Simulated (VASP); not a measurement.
A VASP calculation is set up with these files.

File POSCAR:
```
TiSe2
1
    1.8054000000    -3.1270450000     0.0000000000
    1.8054000000     3.1270450000     0.0000000000
    0.0000000000     0.0000000000     6.1302000000
Ti Se
1 2
Direct
  0.0000000000   0.0000000000   0.0000000000
  0.3333330000   0.6666670000   0.2550000000
  0.6666670000   0.3333330000   0.7450000000
```

INCAR:
```
SYSTEM = TiSe2
PREC = Accurate
ENCUT = 400
EDIFF = 1E-6
NELM = 100
ALGO = Normal
LREAL = .FALSE.
LASPH = .TRUE.
ISMEAR = 1
SIGMA = 1.5
GGA = PE
LMAXMIX = 4
LWAVE = .FALSE.
LCHARG = .FALSE.
ISIF = 2
```

### KPOINTS
```
Automatic mesh
0
Gamma
7 7 4
0 0 0
```

POTCAR, in this order: Ti_sv Se (PBE.64 set). Program: vasp_std.

The resulting files:

standard output:
```
 POSCAR found type information on POSCAR TiSe
 POSCAR found :  2 types and       3 ions
 Reading from existing POTCAR
 Reading from existing POTCAR
 LDA part: xc-table for (Slater+PW92), standard interpolation
 POSCAR, INCAR and KPOINTS ok, starting setup
 WAVECAR not read
 entering main loop
       N       E                     dE             d eps       ncg     rms          rms(c)
DAV:   1     0.174993939260E+03    0.17499E+03   -0.10152E+04   896   0.120E+03
DAV:   2    -0.592249095858E+01   -0.18092E+03   -0.17874E+03  1064   0.329E+02
DAV:   3    -0.209704823922E+02   -0.15048E+02   -0.14757E+02  1368   0.926E+01
DAV:   4    -0.213624962031E+02   -0.39201E+00   -0.39178E+00  1136   0.148E+01
DAV:   5    -0.213812787641E+02   -0.18783E-01   -0.18784E-01  1384   0.252E+00    0.123E+01
DAV:   6    -0.204828737570E+02    0.89841E+00   -0.57028E+01  1256   0.501E+01    0.151E+01
DAV:   7    -0.183971270528E+02    0.20857E+01   -0.42773E+01  1280   0.420E+01    0.577E+00
DAV:   8    -0.179007426502E+02    0.49638E+00   -0.46197E+00  1120   0.157E+01    0.190E+00
DAV:   9    -0.178783644595E+02    0.22378E-01   -0.16401E-01   992   0.311E+00    0.935E-01
DAV:  10    -0.178725778041E+02    0.57867E-02   -0.94594E-02  1248   0.206E+00    0.303E-01
DAV:  11    -0.178733243808E+02   -0.74658E-03   -0.25935E-02  1208   0.107E+00    0.267E-01
DAV:  12    -0.178721656842E+02    0.11587E-02   -0.55780E-03  1192   0.499E-01    0.468E-02
DAV:  13    -0.178721745074E+02   -0.88232E-05   -0.70402E-05   976   0.758E-02    0.374E-02
DAV:  14    -0.178721513735E+02    0.23134E-04   -0.13878E-04  1352   0.683E-02    0.490E-03
DAV:  15    -0.178721528498E+02   -0.14763E-05   -0.44451E-06   976   0.185E-02    0.466E-03
DAV:  16    -0.178721525188E+02    0.33103E-06   -0.36715E-06   784   0.122E-02

 -----------------------------------------------------------------------------
|                                                                             |
|               ----> ADVICE to this user running VASP <----                  |
|                                                                             |
|     Your highest band is occupied at some k-points! Unless you are          |
|     performing a calculation for an insulator or semiconductor, without     |
|     unoccupied bands, you have included TOO FEW BANDS!! Please increase     |
|     the parameter NBANDS in file INCAR to ensure that the highest band      |
|     is unoccupied at all k-points. It is always recommended to include      |
|     a few unoccupied bands to accelerate the convergence of                 |
|     molecular-dynamics runs (even for insulators or semiconductors),        |
|     since the presence of unoccupied bands improves wavefunction            |
|     prediction and helps to suppress 'band-crossings'.                      |
|                                                                             |
 -----------------------------------------------------------------------------

   1 F= -.17872153E+02 E0= -.18059683E+02  d E =0.562592E+00
```

File OUTCAR:
```
------------------------ aborting loop because EDIFF is reached ----------------------------------------
  FORCE on cell =-STRESS in cart. coord.  units (eV):
  Direction    XX          YY          ZZ          XY          YZ          ZX
  --------------------------------------------------------------------------------------
  Total       -2.1266605     -2.1266612     -1.4486881      0.0000000     -0.0000000      0.0000000
  in kB      -49.2262263    -49.2262412    -33.5330672      0.0000000     -0.0000000      0.0000000
  external PRESSURE =     -43.9951782 kB  Pullay stress =       0.0000000 kB
  volume of cell :       69.22
      direct lattice vectors                 reciprocal lattice vectors
     1.805400000 -3.127045000  0.000000000     0.276946937 -0.159895364  0.000000000
     1.805400000  3.127045000  0.000000000     0.276946937  0.159895364  0.000000000
     0.000000000  0.000000000  6.130200000     0.000000000  0.000000000  0.163126815
  FREE ENERGIE OF THE ION-ELECTRON SYSTEM (eV)
  ---------------------------------------------------
  free  energy   TOTEN  =       -17.8721525188 eV

  energy  without entropy=      -18.4347447700  energy(sigma->0) =      -18.05968327
```
(Selected blocks of OUTCAR.)

Problem. Read the log: what went wrong, and how is it fixed?

Solution. The cause: SIGMA is far too large. The run ends without an error. Against the sound run, the energy per atom (σ→0) increases by 0.029 eV/atom; the pressure decreases by 1.13 GPa. To mend it, set SIGMA = 0.1.

The mended run (PBE GGA, plane waves, VASP's PBE PAW potentials (set 64)) converges, and its OSZICAR ends with
```
   1 F= -.18146029E+02 E0= -.18146120E+02  d E =0.272334E-03
```

The compound is TiSe2 in the 1T layered structure. The cell was not relaxed at this level. VASP warned that the highest band is occupied, so more bands are needed.
